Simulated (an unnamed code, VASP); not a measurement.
# In3GaP4: VASP beside the unnamed code, part 2 of 2

Aim: how closely do two programs agree when they are given the same cell, functional and k mesh? The cell is generated by rule, not measured, and may not be a known phase. The cell is taken from a series of runs on this material, whose earlier steps may have relaxed, scaled, displaced or heated it; both programs get it as it stands.

VASP 6.6.1 and the unnamed code.

So far. Step 2 (VASP: single point, HSE06): The run ends at a pressure of 3.15 GPa, with forces up to 0.0065 eV/Å.

The structure was built from a prototype and need not be the compound's stable phase.

### 3. The unnamed code: single point, HSE06

Level of this step: the unnamed code beside VASP: Kohn-Sham DFT, plane waves, HSE06 (unnamed code).

The unnamed code runs on its PAW soft_1 files.

The same cell, functional and mesh now go to the unnamed code, which takes its cutoff from its data sets.

Contents of input.yaml:

```yaml
crystal:
  lattice:
    - [0.0, 5.721329032, -5.721329032]
    - [5.728351558, 5.7170704609, -0.0042585711]
    - [5.728351558, 0.0042585711, -5.7170704609]
  atoms:
    - { symbol: In, position: [0.0008364401, 7.88403e-05, 7.88403e-05] }
    - { symbol: In, position: [0.0009457035, 0.4990542965, -0.0009457035] }
    - { symbol: Ga, position: [0.5000326115, 0.4999673885, -3.26115e-05] }
    - { symbol: In, position: [0.4990058793, 7.88403e-05, 7.88403e-05] }
    - { symbol: In, position: [0.0008364401, 0.5000788403, 0.5000788403] }
    - { symbol: In, position: [0.0009457035, -0.0009457035, 0.4990542965] }
    - { symbol: Ga, position: [0.5000326115, -3.26115e-05, 0.4999673885] }
    - { symbol: In, position: [0.4990058793, 0.5000788403, 0.5000788403] }
    - { symbol: P, position: [0.8585354847, 0.3804661351, 0.8804661351] }
    - { symbol: P, position: [0.8750773538, 0.8749226462, 0.8749226462] }
    - { symbol: P, position: [0.3850342821, 0.8649657179, 0.8649657179] }
    - { symbol: P, position: [0.3805322451, 0.3804661351, 0.8804661351] }
    - { symbol: P, position: [0.8585354847, 0.8804661351, 0.3804661351] }
    - { symbol: P, position: [0.8750773538, 0.3749226462, 0.3749226462] }
    - { symbol: P, position: [0.3850342821, 0.3649657179, 0.3649657179] }
    - { symbol: P, position: [0.3805322451, 0.8804661351, 0.3804661351] }
kpoints:
  mp_grid: { grid: [2, 2, 2] }
  band_path:
    path:
      - [0.0, 0.0, 0.0]
      - [0.5, 0.0, 0.0]
      - [0.0, 0.5, 0.0]
      - [0.0, 0.0, 0.5]
      - [0.5, 0.5, 0.5]
    npoints: 1
hamiltonian:
  xc: hse06
  pseudopotentials: { kind: paw, paw: { folder: soft_1 } }
scf:
  occupations: { method: fixed }
  n_extra_bands: 9
output:
  eigenvalues: true
```

Run with:

```sh
$ dft run input.yaml --threads 4 --pin off --max-ram 17510MiB --backend cpu --events-out ev --progress --plain --runs-dir out
```

Numbers of over 12 decimals in the logs are rounded to 6 here.

Output:

```text
scf.n_extra_bands = 9 over 72 filled bands (N_el = 144.0): the run solves 81 bands
Engine: dft, aarch64-unknown-linux-gnu
Pseudopotentials: kind: paw
Pseudopotential: In, paw, valence charge 13, recommended cutoff 420 eV (normal), soft_1/In.paw
Pseudopotential: Ga, paw, valence charge 13, recommended cutoff 420 eV (normal), soft_1/Ga.paw
Pseudopotential: P, paw, valence charge 5, recommended cutoff 420 eV (normal), soft_1/P.paw
Functional definition: HSE06
  parameter a = 0.25
  parameter omega = 0.11/bohr
  exchange = pbe_x - a*pbe_x_sr(omega) + a*exact_x_sr(omega)
  correlation = pbe_c
davidson cushion auto → on  (no smearing: the cushion is to keep the highest requested band from converging to the state above it; pin scf.eigensolver.cushion to override)
Crystal: 16 atoms, lattice volume = 374.461 Å³
Basis set: ecut = 420 eV, 7391 PW (Γ)
Bands: 81, of which v1, the nominal top of the filled ones, is band 72 counted from 1 (71 counted from 0)
Symmetry: 8 space group operations
Space group: Amm2 (ITA 38), of the structure as read, at distance tolerance 7.2e-5 Å
k-points: 5 of 8
Non-local potential: In, projectors of the file, l = 0: 2, l = 1: 2, l = 2: 2, l = 3: 1
Non-local potential: Ga, projectors of the file, l = 0: 2, l = 1: 2, l = 2: 3, l = 3: 1
Non-local potential: P, projectors of the file, l = 0: 2, l = 1: 2, l = 2: 1
PAW form: soft (Blöchl's): semilocal exchange-correlation on the pseudo side does not see the compensation charge
PAW frozen core: In, regenerated for the run's functional, and the local potential with it (the file was generated under x = pbe(κ = 0.804, μ = 0.219515), c = pbe(β = 0.066725))
PAW frozen core: Ga, regenerated for the run's functional, and the local potential with it (the file was generated under x = pbe(κ = 0.804, μ = 0.219515), c = pbe(β = 0.066725))
PAW frozen core: P, regenerated for the run's functional, and the local potential with it (the file was generated under x = pbe(κ = 0.804, μ = 0.219515), c = pbe(β = 0.066725))
PAW one-centre angular grid: In, 590 points (default); XC on 64 Gauss nodes
PAW one-centre angular grid: Ga, 590 points (default); XC on 64 Gauss nodes
PAW one-centre angular grid: P, 110 points (default); XC on 64 Gauss nodes
Initial density: superposition of atomic densities (chi_scale 0.1, normalization cell, long waves kept (reshape's long-wave potential 0.02 eV rms))
Initial wavefunctions: pseudopotential atomic-orbital guess
Functional: x = pbe(κ = 0.804, μ = 0.219515), c = pbe(β = 0.066725), warm-up for x = pbe(κ = 0.804, μ = 0.219515) + 0.25 (exact − pbe) at short range (hse, ω = 0.207870 Å⁻¹), c = pbe(β = 0.066725); HSE06 as pw.x's `hse` composes it (authors' and Libxc's form: `xc: wpbeh`)
SCF iter   1: F=—  HF=-47203.336626 eV  |F-HF|=—  |Δ(HF+E_count)|=         —  Δρ=3.82e-2  dr2=7.11e0  ethr=1.00e-1  ⟨swp⟩=4.6  Hψ=1264  notcnv=0
preconditioner: auto → none  [insulator: Δε(μ)=1.131 eV  Ē_g=12.554 eV  n_scr=64 (ndim 8)  ℏωp=23.0 eV  f_vac=0.000]
SCF iter   2: F=—  HF=-47201.934927 eV  |F-HF|=—  |Δ(HF+E_count)|=    1.40e0  Δρ=1.91e-2  dr2=8.80e-1  ethr=4.94e-3  ⟨swp⟩=5.0  Hψ=1136  notcnv=0  defer=1
SCF iter   3: F=—  HF=-47201.898589 eV  |F-HF|=—  |Δ(HF+E_count)|=   3.63e-2  Δρ=7.20e-3  dr2=1.59e-1  ethr=6.11e-4  ⟨swp⟩=4.0  Hψ=1106  notcnv=0  defer=1
SCF iter   4: F=—  HF=-47201.913275 eV  |F-HF|=—  |Δ(HF+E_count)|=   1.47e-2  Δρ=2.62e-3  dr2=7.54e-2  ethr=1.11e-4  ⟨swp⟩=4.6  Hψ=1242  notcnv=0  defer=3
iter 5 solved again at ethr=3.14e-6 eV; its pass at ethr=5.23e-5 eV (dr2=4.52e-3 eV) is discarded
SCF iter   5: F=—  HF=-47201.897812 eV  |F-HF|=—  |Δ(HF+E_count)|=   1.55e-2  Δρ=8.10e-4  dr2=5.15e-3  ethr=3.14e-6  ⟨swp⟩=4.4  Hψ=2163  notcnv=0  defer=1
SCF iter   6: F=—  HF=-47201.896745 eV  |F-HF|=—  |Δ(HF+E_count)|=   1.07e-3  Δρ=3.22e-4  dr2=2.33e-4  ethr=3.14e-6  ⟨swp⟩=4.2  Hψ=1052  notcnv=0
SCF iter   7: F=—  HF=-47201.896869 eV  |F-HF|=—  |Δ(HF+E_count)|=   1.24e-4  Δρ=1.20e-4  dr2=8.67e-5  ethr=1.62e-7  ⟨swp⟩=5.2  Hψ=1426  notcnv=0  defer=1
SCF iter   8: F=-47201.896849 eV  HF=-47201.896855 eV  |F-HF|=6.02e-6  |Δ(HF+E_count)|=   1.40e-5  Δρ=3.79e-5  dr2=9.36e-6  ethr=6.02e-8  ⟨swp⟩=4.4  Hψ=1077  notcnv=0
SCF 1 stopped early in 8 iterations: F = -47201.896849 eV  dr2 = 9.36e-6
  greatest PAW one-centre occupation: 0.994 electrons in one spin orbital (limit 2), on the Ga atom at site 6 (counted from 0), in its partial waves of l = 2
Initial density: handed on by an earlier stage of this run
Initial wavefunctions: those handed on with the density
Functional: x = pbe(κ = 0.804, μ = 0.219515) + 0.25 (exact − pbe) at short range (hse, ω = 0.207870 Å⁻¹), c = pbe(β = 0.066725); HSE06 as pw.x's `hse` composes it (authors' and Libxc's form: `xc: wpbeh`)
Exchange kernel: α = 0.2500, screened, ω = 0.2079 Å⁻¹, Wigner–Seitz truncation, v(0) = 1028.4358 eV·Å³, q-mesh 2×2×2, nearest image of the exchange supercell L = 16.16 Å, pair-density grid 30×30×30, without the augmentation charges, whose exchange is taken in its separable form by FFT convolution over the k-point mesh (sized by the pseudopotential files, 45×45×45 at the most), smooth part of the exact exchange by density-matrix convolution
Frozen-core exchange: fock
SCF iter   1: F=—  HF=-47231.363828 eV  |F-HF|=—  |Δ(HF+E_count)|=         —  Δρ=7.78e-3  dr2=1.07e-1  ethr=6.50e-8  ⟨swp⟩=11.0  Hψ=3273  notcnv=0
preconditioner: auto → none  [insulator: Δε(μ)=1.534 eV  Ē_g=14.855 eV  n_scr=64 (ndim 8)  ℏωp=23.0 eV  f_vac=0.014]
[...]
SCF iter   3: F=—  HF=-47231.320751 eV  |F-HF|=—  |Δ(HF+E_count)|=   3.76e-3  Δρ=1.06e-3  dr2=8.46e-3  ethr=6.50e-8  ⟨swp⟩=7.6  Hψ=2076  notcnv=0
SCF iter   4: F=—  HF=-47231.373448 eV  |F-HF|=—  |Δ(HF+E_count)|=   5.27e-2  Δρ=1.15e-3  dr2=2.96e-3  ethr=6.50e-8  ⟨swp⟩=7.8  Hψ=2228  notcnv=0
SCF iter   5: F=—  HF=-47231.372595 eV  |F-HF|=—  |Δ(HF+E_count)|=   8.52e-4  Δρ=2.53e-4  dr2=3.24e-4  ethr=6.50e-8  ⟨swp⟩=5.4  Hψ=1558  notcnv=0
SCF iter   6: F=—  HF=-47231.373885 eV  |F-HF|=—  |Δ(HF+E_count)|=   1.29e-3  Δρ=1.82e-4  dr2=1.47e-4  ethr=6.50e-8  ⟨swp⟩=5.0  Hψ=1524  notcnv=0
SCF iter   7: F=-47231.373836 eV  HF=-47231.373838 eV  |F-HF|=2.64e-6  |Δ(HF+E_count)|=   4.65e-5  Δρ=3.13e-5  dr2=1.21e-5  ethr=6.50e-8  ⟨swp⟩=3.0  Hψ=1064  notcnv=0
SCF 2 stopped early in 7 iterations: F = -47231.373836 eV  dr2 = 1.21e-5
hybrid outer 1: dexx = +6.087e-2 eV, tail = 1.37e-4 eV
Exchange kernel: α = 0.2500, screened, ω = 0.2079 Å⁻¹, Wigner–Seitz truncation, v(0) = 1028.4358 eV·Å³, q-mesh 2×2×2, nearest image of the exchange supercell L = 16.16 Å, pair-density grid 30×30×30, without the augmentation charges, whose exchange is taken in its separable form by FFT convolution over the k-point mesh (sized by the pseudopotential files, 45×45×45 at the most), smooth part of the exact exchange by density-matrix convolution
Frozen-core exchange: fock
SCF iter   1: F=—  HF=-47231.372240 eV  |F-HF|=—  |Δ(HF+E_count)|=         —  Δρ=3.68e-5  dr2=5.47e-6  ethr=4.75e-7  ⟨swp⟩=3.4  Hψ=1022  notcnv=0
preconditioner: auto → none  [insulator: Δε(μ)=1.587 eV  Ē_g=14.783 eV  n_scr=64 (ndim 8)  ℏωp=23.0 eV  f_vac=0.014]
iter 2 solved again at ethr=2.11e-10 eV; its pass at ethr=2.97e-9 eV (dr2=3.04e-7 eV) is discarded
SCF iter   2: F=—  HF=-47231.372241 eV  |F-HF|=—  |Δ(HF+E_count)|=   3.83e-7  Δρ=1.01e-5  dr2=9.07e-7  ethr=2.11e-10  ⟨swp⟩=3.4  Hψ=2338  notcnv=0
SCF iter   3: F=—  HF=-47231.372245 eV  |F-HF|=—  |Δ(HF+E_count)|=   4.76e-6  Δρ=1.11e-5  dr2=5.93e-7  ethr=2.11e-10  ⟨swp⟩=6.0  Hψ=1581  notcnv=0  defer=1
SCF iter   4: F=-47231.372245 eV  HF=-47231.372245 eV  |F-HF|=3.64e-11  |Δ(HF+E_count)|=   2.07e-7  Δρ=3.31e-6  dr2=3.84e-8  ethr=2.11e-10  ⟨swp⟩=4.0  Hψ=1177  notcnv=0
SCF 3 converged in 4 iterations: F = -47231.372245 eV  dr2 = 3.84e-8
hybrid outer 2: dexx = +4.631e-6 eV, tail = 1.70e-7 eV, Δε = 1.67e-3 eV (about 6.72e-5 eV left of the loop's levels)
NSCF: frozen V_eff on 5 k-points
hybrid SCF converged: 2 outer / 11 inner (+8 warm-up), last move |dexx| = 4.63e-6 eV, tail = 1.70e-7 eV
Stability not checked: this state was not tested for a lower state beside it, because the functional holds exact exchange (a hybrid, or Hartree-Fock), whose exchange loop this test does not read (fock_operator; see scf.lower_state_search)
Free energy (F): -47231.372245 eV
Frozen-core exchange: fock
Harris-Foulkes:  -47231.372245 eV  (|F-HF|=3.64e-11)
Internal energy: -47231.372245 eV  (E = F + TS)
E sigma→0 (E₀):  -47231.372245 eV
Fermi energy:    6.985073 eV
--- Per-component energies (eV) ---
  E_band       = -634.954452
  E_kinetic    = 2096.997725
  E_local      = -11282.627335  (includes V_loc(G=0)·N_el)
  E_nonlocal   = 2028.772769
  E_hartree    = 5242.825509
  E_xc         = -1259.397570
  E_vxc        = -916.497318  (∫ρ·V_xc dr)
  E_exx        = -356.298180  (= α·E_x^exact, valence–valence)
  E_paw        = -33704.744396  (= ΣΔE_a)
  E_vpaw       = -2334.656150  (= ΣTr[D̂ρ^β])
  E_aug_tail   = 0.000571  (compensation charges beyond the density's cutoff)
  E_ewald      = -9999.587987
  E_core_change = 2.686649  (= ΣΔE_core)
  E_smearing   = -0.000000  (= −TS)
  E_closure    = -0.000000  (closes the sum)
  Σ components = -47231.372245   (vs F -47231.372245, Δ=0.00e0)
--- Band table (eV; the first three rows and the last of 5) ---
  k-point 0: bands = [... 68 lower, 5.9909, 6.9168, 6.9308, 6.9851, 8.5728, 9.0999, 9.1063, 9.1922, ... 5 higher]
  k-point 1: bands = [... 68 lower, 6.3052, 6.3052, 6.3090, 6.3090, 9.5271, 9.5271, 10.1542, 10.1542, ... 5 higher]
  k-point 2: bands = [... 68 lower, 5.5688, 5.7500, 5.9051, 5.9114, 9.7900, 9.9932, 10.5641, 10.6493, ... 5 higher]
  k-point 4: bands = [... 68 lower, 5.7044, 5.7044, 5.8761, 5.8761, 9.9614, 9.9614, 10.6925, 10.6925, ... 5 higher]
```

Run time: 2.2 min. Hardware: 4 threads of Arm Neoverse V1, shared host; peak memory 4.1 GiB.

### 4. Differences

Known differences besides the potentials themselves: exact exchange at q = 0 is treated differently, which shows on coarse meshes; VASP keeps PBE cores, the unnamed code makes them for the functional; fixed occupations in the unnamed code, narrow Gaussian smearing in VASP; the cutoff is 420 eV in the unnamed code and 400 eV in VASP; VASP takes a coarser grid for exact exchange (PRECFOCK = Fast). Total energies have different zeros and are not compared.

Compared:

```tsv
quantity	unnamed code	VASP	difference
gap on the k mesh (eV)	1.588	1.581	+0.007
```

A gap on the mesh is an upper bound, since the band edges may lie between its points.

### 5. Results

- difference in gap on the k mesh (single point, HSE06): 0.0071 eV

The difference in gap on the k mesh is 0.0071 eV (single point, HSE06), within the 0.08 eV picked in this series as the mark of a large difference. Such differences can come from data sets, numerical settings and the points named under the comparisons, not from the functional's error against experiment.

[Lines on the potential files, build, host, timing and source positions are cut from VASP's logs without a mark.]

[Logs are printed without paths, hosts, clocks, repeated set-up lines and the standing remarks that a program may print on its own settings, such as how far it seeks lower states.]

[Hosts, paths, dates, database ids (printed as entryN), source tags and the programs' standing remarks are cut or masked in the printed files.]

[VASP runs that did not converge can be left out without a line of their own.]
